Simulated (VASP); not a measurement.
# SrMg (Fd-3m) in VASP: a series of runs

Runs on SrMg. Level: PBE. Tasks: single point, relaxation of cell and atoms.

All numbers are computed with VASP 6.6.1; they aren't measurements. Logs are shortened: lines on timing, memory, paths and dates and some standing lists are left out, and cuts for length are marked.

## (1) The cell of the first run

The structure is cubic, space group Fd-3m (No. 227). Conventional cell: a = 8.193 Å, b = 8.193 Å, c = 8.193 Å, α = 90.00°, β = 90.00°, γ = 90.00°. Sr (site symmetry -43m) has 4 Sr at 3.55 Å and 10 Mg at 3.55 to 4.10 Å within 4.7 Å. Within 4.7 Å of Mg (site symmetry -43m) lie 10 Sr at 3.55 to 4.10 Å and 4 Mg at 3.55 Å.

## (2) Single point, PBE

Contents of INCAR:

```
SYSTEM = SrMg
PREC = Accurate
ENCUT = 520
EDIFF = 1E-6
ISMEAR = 0
SIGMA = 0.1
LREAL = .False.
LASPH = .True.
NELM = 100
ALGO = Normal
ISIF = 2
LWAVE = .False.
LCHARG = .False.
GGA = PE
NBANDS = 20
```

Contents of KPOINTS:

```
Automatic mesh
0
Gamma
  10 10 10
  0 0 0
```

Contents of POSCAR:

```
SrMg
1.0
    0.0000000000      4.0967059682      4.0967059682
    4.0967059682      0.0000000000      4.0967059682
    4.0967059682      4.0967059682      0.0000000000
Sr Mg
2 2
Direct
    0.5000000000      0.5000000000      0.5000000000
    0.7500000000      0.7500000000      0.7500000000
    0.0000000000      0.0000000000      0.0000000000
    0.2500000000      0.2500000000      0.2500000000
```

Potentials or basis: VASP PAW PBE potentials, release 64 (Sr_sv, Mg).

Launch:

```console
> cat potpaw_PBE.64/Sr_sv/POTCAR potpaw_PBE.64/Mg/POTCAR > POTCAR
> mpirun -np 1 vasp_std > vasp.out
```

OUTCAR:

```text
SYSTEM = SrMg
   PREC = Accurate
   ENCUT = 520
   EDIFF = 1E-6
   ISMEAR = 0
   LREAL = .False.
   LASPH = .True.
   NELM = 100
   ISIF = 2
   GGA = PE

 ion  position               nearest neighbor table
   1  0.500  0.500  0.500-   4 3.55   4 3.55   4 3.55   2 3.55   4 3.55   2 3.55   2 3.55   2 3.55
                             3 4.10   3 4.10   3 4.10   3 4.10   3 4.10   3 4.10
   2  0.750  0.750  0.750-   1 3.55   1 3.55   1 3.55   1 3.55   3 3.55   3 3.55   3 3.55   3 3.55
                             4 4.10   4 4.10   4 4.10   4 4.10   4 4.10   4 4.10
   3  0.000  0.000  0.000-   2 3.55   2 3.55   2 3.55   2 3.55   4 3.55   4 3.55   4 3.55   4 3.55
                             1 4.10   1 4.10   1 4.10   1 4.10   1 4.10   1 4.10
   4  0.250  0.250  0.250-   3 3.55   3 3.55   3 3.55   1 3.55   3 3.55   1 3.55   1 3.55   1 3.55
                             2 4.10   2 4.10   2 4.10   2 4.10   2 4.10   2 4.10

  LATTYP: Found a face centered cubic cell.
 ALAT       =     8.1934119364

  Lattice vectors:

 A1 = (   0.0000000000,   4.0967059682,   4.0967059682)
 A2 = (   4.0967059682,   0.0000000000,   4.0967059682)
 A3 = (   4.0967059682,   4.0967059682,   0.0000000000)

Analysis of symmetry for initial positions (statically):
=====================================================================
 Subroutine PRICEL returns:
 Original cell was already a primitive cell.

 Routine SETGRP: Setting up the symmetry group for a
 face centered cubic supercell.

 Subroutine GETGRP returns: Found 48 space group operations
 (whereof 24 operations were pure point group operations)
 out of a pool of 48 trial point group operations.

The static configuration has the point symmetry T_d .
 The point group associated with its full space group is O_h .

Analysis of symmetry for dynamics (positions and initial velocities):
=====================================================================
 Subroutine PRICEL returns:
 Original cell was already a primitive cell.

 Routine SETGRP: Setting up the symmetry group for a
 face centered cubic supercell.

 Subroutine GETGRP returns: Found 48 space group operations
 (whereof 24 operations were pure point group operations)
 out of a pool of 48 trial point group operations.

The dynamic configuration has the point symmetry T_d .
 The point group associated with its full space group is O_h .

 Subroutine INISYM returns: Found 48 space group operations
 (whereof 24 operations are pure point group operations),
 and found     1 'primitive' translations

----------------------------------------------------------------------------------------

                                     Primitive cell

  volume of cell :     137.5100

  direct lattice vectors                    reciprocal lattice vectors
     0.000000000  4.096705968  4.096705968    -0.122049277  0.122049277  0.122049277
     4.096705968  0.000000000  4.096705968     0.122049277 -0.122049277  0.122049277
     4.096705968  4.096705968  0.000000000     0.122049277  0.122049277 -0.122049277

  length of vectors
     5.793617141  5.793617141  5.793617141     0.211395548  0.211395548  0.211395548

  position of ions in fractional coordinates (direct lattice)
     0.500000000  0.500000000  0.500000000
     0.750000000  0.750000000  0.750000000
     0.000000000  0.000000000  0.000000000
     0.250000000  0.250000000  0.250000000

  ion indices of the primitive-cell ions
   primitive index   ion index
                 1           1
                 2           2
                 3           3
                 4           4

----------------------------------------------------------------------------------------

 KPOINTS: Automatic mesh

Automatic generation of k-mesh.
 Grid dimensions read from file:
 generate k-points for:   10   10   10

 Generating k-lattice:

  Cartesian coordinates                     Fractional coordinates (reciprocal lattice)
    -0.012204928  0.012204928  0.012204928     0.100000000  0.000000000  0.000000000
     0.012204928 -0.012204928  0.012204928     0.000000000  0.100000000  0.000000000
     0.012204928  0.012204928 -0.012204928     0.000000000  0.000000000  0.100000000

  Length of vectors
     0.021139555  0.021139555  0.021139555

  Shift w.r.t. Gamma in fractional coordinates (k-lattice)
     0.000000000  0.000000000  0.000000000

 Subroutine IBZKPT returns following result:
 ===========================================

 Found     47 irreducible k-points:

 Following reciprocal coordinates:
            Coordinates               Weight
  0.000000  0.000000  0.000000      1.000000
  0.100000  0.000000  0.000000      8.000000
  0.200000  0.000000  0.000000      8.000000
  0.300000  0.000000  0.000000      8.000000
  0.400000  0.000000  0.000000      8.000000
  0.500000  0.000000  0.000000      4.000000
[... 16 lines left out ...]
  0.300000  0.300000  0.000000      6.000000
  0.400000  0.300000  0.000000     24.000000
 [... further k-points ...]
   k-points           NKPTS =     47   k-points in BZ     NKDIM =     47   number of bands    NBANDS=     20
   number of dos      NEDOS =    301   number of ions     NIONS =      4
   total plane-waves  NPLWV = 110592
   dimension x,y,z NGX =    48 NGY =   48 NGZ =   48
   dimension x,y,z NGXF=    96 NGYF=   96 NGZF=   96
   ions per type =               2   2
   NGX,Y,Z   is equivalent  to a cutoff of  13.77, 13.77, 13.77 a.u.
   NGXF,Y,Z  is equivalent  to a cutoff of  27.55, 27.55, 27.55 a.u.
 SYSTEM =  SrMg
   PREC   = accura    normal or accurate (medium, high low for compatibility)
   ISTART =      0    job   : 0-new  1-cont  2-samecut
   ICHARG =      2    charge: 1-file 2-atom 10-const
   ISPIN  =      1    spin polarized calculation?
   LNONCOLLINEAR =      F non collinear calculations
   LSORBIT =      F    spin-orbit coupling
   LASPH  =      T    aspherical Exc in radial PAW
   ENCUT  =  520.0 eV  38.22 Ry    6.18 a.u.  10.77 10.77 10.77*2*pi/ulx,y,z
   NELM   =    100;   NELMIN=  2; NELMDL= -5     # of ELM steps
   EDIFF  = 0.1E-05   stopping-criterion for ELM
   LREAL  =      F    real-space projection
   EDIFFG = 0.1E-04   stopping-criterion for IOM
   NSW    =      0    number of steps for IOM
   IBRION =     -1    ionic relax: 0-MD 1-quasi-New 2-CG
   NFREE  =      0    steps in history (QN), initial steepest desc. (CG)
   ISIF   =      2    stress and relaxation
   ISYM   =      2    0-nonsym 1-usesym 2-fastsym
   POTIM  = 0.5000    time-step for ionic-motion
   TEBEG  =    0.0;   TEEND  =   0.0 temperature during run
   PSTRESS=    0.0 pullay stress
   NELECT =      24.0000    total number of electrons
   NUPDOWN=      -1.0000    fix difference up-down
   EMIN   =  10.00;   EMAX   =-10.00  energy-range for DOS
   EFERMI =   0.00;   METHOD = LEGACY
   ISMEAR =     0;   SIGMA  =   0.10  broadening in eV -4-tet -1-fermi 0-gaus
   EFERMI_NEDOS =   21; number of points for ismear=-14 and -15
   IALGO  =     38    algorithm
   IMIX   =      4    mixing-type and parameters
     AMIX     =   0.40;   BMIX     =  1.00
     AMIX_MAG =   1.60;   BMIX_MAG =  1.00
  volume/ion in A,a.u.               =      34.38       231.99
  Fermi-wavevector in a.u.,A,eV,Ry     =   0.914886  1.728884 11.388307  0.837017
  Thomas-Fermi vector in A             =   2.039565
   LORBIT       =      0    0 simple, 1 ext, 2 COOP (PROOUT), +10 PAW based schemes
   GGA     = PE    functional components
   LHFCALC =     F    Hartree Fock is set to
   AEXX    =    0.0000 exact exchange contribution
   IVDW    =     0    specifies the selected vdW correction
   LEPSILON=     F    determine dielectric tensor
   LRPA    =     F    only Hartree local field effects (RPA)
 non-spin polarized calculation
 Gauss-broadening in eV      SIGMA  =   0.10
  energy-cutoff  :      520.00
  volume of cell :      137.51
 maximum number of plane-waves:      3727
 NGX is ok and might be reduce to    48
   NGX = 21   NGY = 21   NGZ = 21

 number of electron      24.0000000 magnetization

 Free energy of the ion-electron system (eV)
  ---------------------------------------------------
  ext. energy  EPLUGINS =         0.00000000
  ---------------------------------------------------
  free energy    TOTEN  =        -6.14713716 eV

  energy without entropy =       -6.13800142  energy(sigma->0) =       -6.14256929

 E-fermi :   2.1605     XC(G=0):  -8.1431

 val. band max:        2.1577796129   @ k =   0.5000   0.3000   0.0000
 cond. band min:       2.1702629798   @ k =   0.4000   0.4000   0.0000
 fundamental gap:      0.0124833669
 Fermi energy:         2.1604638894

 k-point     1 :       0.0000    0.0000    0.0000
  band No.  band energies     occupation
      1     -34.1119      2.00000
      2     -34.0153      2.00000
      3     -16.2471      2.00000
      4     -16.2471      2.00000
      5     -16.2471      2.00000
      6     -15.9617      2.00000
[... 12 lines left out ...]
     19       5.8716      0.00000
     20       6.3566      0.00000

 k-point     2 :       0.1000    0.0000    0.0000
  band No.  band energies     occupation
      1     -34.1102      2.00000
      2     -34.0171      2.00000
      3     -16.2508      2.00000
      4     -16.2508      2.00000
      5     -16.2474      2.00000
      6     -15.9625      2.00000
[... 12 lines left out ...]
     19       6.0765      0.00000
     20       6.3911      0.00000

 k-point     3 :       0.2000    0.0000    0.0000
  band No.  band energies     occupation
      1     -34.1052      2.00000
      2     -34.0221      2.00000
      3     -16.2600      2.00000
      4     -16.2600      2.00000
      5     -16.2485      2.00000
      6     -15.9644      2.00000
[... 12 lines left out ...]
     19       6.0635      0.00000
     20       6.5156      0.00000

 k-point     4 :       0.3000    0.0000    0.0000
  band No.  band energies     occupation
      1     -34.0981      2.00000
      2     -34.0292      2.00000
      3     -16.2707      2.00000
      4     -16.2707      2.00000
      5     -16.2503      2.00000
      6     -15.9661      2.00000
[... 429 lines left out ...]
 k-point    23 :       0.3000    0.3000    0.0000
  band No.  band energies     occupation
      1     -34.0921      2.00000
      2     -34.0353      2.00000
      3     -16.2960      2.00000
      4     -16.2960      2.00000
      5     -16.1921      2.00000
      6     -16.0262      2.00000
[... 12 lines left out ...]
     19       6.1175      0.00000
     20       6.3747      0.00000

 k-point    24 :       0.4000    0.3000    0.0000
  band No.  band energies     occupation
      1     -34.0851      2.00000
      2     -34.0423      2.00000
      3     -16.3067      2.00000
      4     -16.3036      2.00000
      5     -16.1756      2.00000
      6     -16.0440      2.00000
[... 12 lines left out ...]
     19       5.6596      0.00000
     20       6.1956      0.00000

 [... further k-points ...]
[... 5 lines left out ...]
  --------------------------------------------------------------------------------------
  -------------------------------------------------------------------------------------
  Total       -0.0052241     -0.0052241     -0.0052241     -0.0000000      0.0000000     -0.0000000
  in kB       -0.0608679     -0.0608679     -0.0608679     -0.0000000      0.0000000     -0.0000000
  external PRESSURE =      -0.0608679 kB  Pullay stress =       0.0000000 kB

 VOLUME and BASIS-vectors are now :
 -----------------------------------------------------------------------------
  energy-cutoff  :      520.00
  volume of cell :      137.51
      direct lattice vectors                 reciprocal lattice vectors
     0.000000000  4.096705968  4.096705968    -0.122049277  0.122049277  0.122049277
     4.096705968  0.000000000  4.096705968     0.122049277 -0.122049277  0.122049277
     4.096705968  4.096705968  0.000000000     0.122049277  0.122049277 -0.122049277

 POSITION                                       TOTAL-FORCE (eV/Angst)
 -----------------------------------------------------------------------------------
      4.09671      4.09671      4.09671         0.000000      0.000000      0.000000
      6.14506      6.14506      6.14506        -0.000000     -0.000000     -0.000000
      0.00000      0.00000      0.00000         0.000000      0.000000      0.000000
      2.04835      2.04835      2.04835        -0.000000     -0.000000     -0.000000
 -----------------------------------------------------------------------------------
    total drift:                               -0.000000     -0.000000     -0.000000

  FREE ENERGIE OF THE ION-ELECTRON SYSTEM (eV)
  ---------------------------------------------------
  free  energy   TOTEN  =        -6.1471371597 eV

  energy  without entropy=       -6.1380014173  energy(sigma->0) =       -6.14256929
```

It took 5.3 min on 1 thread of AMD EPYC 9R45, shared host; peak memory 0.35 GiB.

What came out:

* Free energy: -6.1471 eV
* Pressure: 0.0 GPa
* Band gap on the k mesh: zero (band 12 reaches 2.52 eV, above the bottom of band 13 at 1.93 eV)

Levels at points of the mesh, in eV from the Fermi level:
| k point | band 9 | band 10 | band 11 | band 12 | band 13 | band 14 | band 15 | band 16 |
| --- | --- | --- | --- | --- | --- | --- | --- | --- |
| (0.00, 0.00, 0.00) | -4.90 | 0.36 | 0.36 | 0.36 | 0.67 | 0.67 | 0.84 | 0.84 |
| (0.50, 0.00, 0.00) | -3.30 | -2.86 | -0.46 | -0.46 | 1.06 | 1.27 | 1.35 | 1.35 |
| (0.50, 0.50, 0.00) | -2.78 | -2.78 | -0.48 | -0.48 | -0.11 | -0.11 | 1.97 | 1.97 |

[end of part 1 of 2]
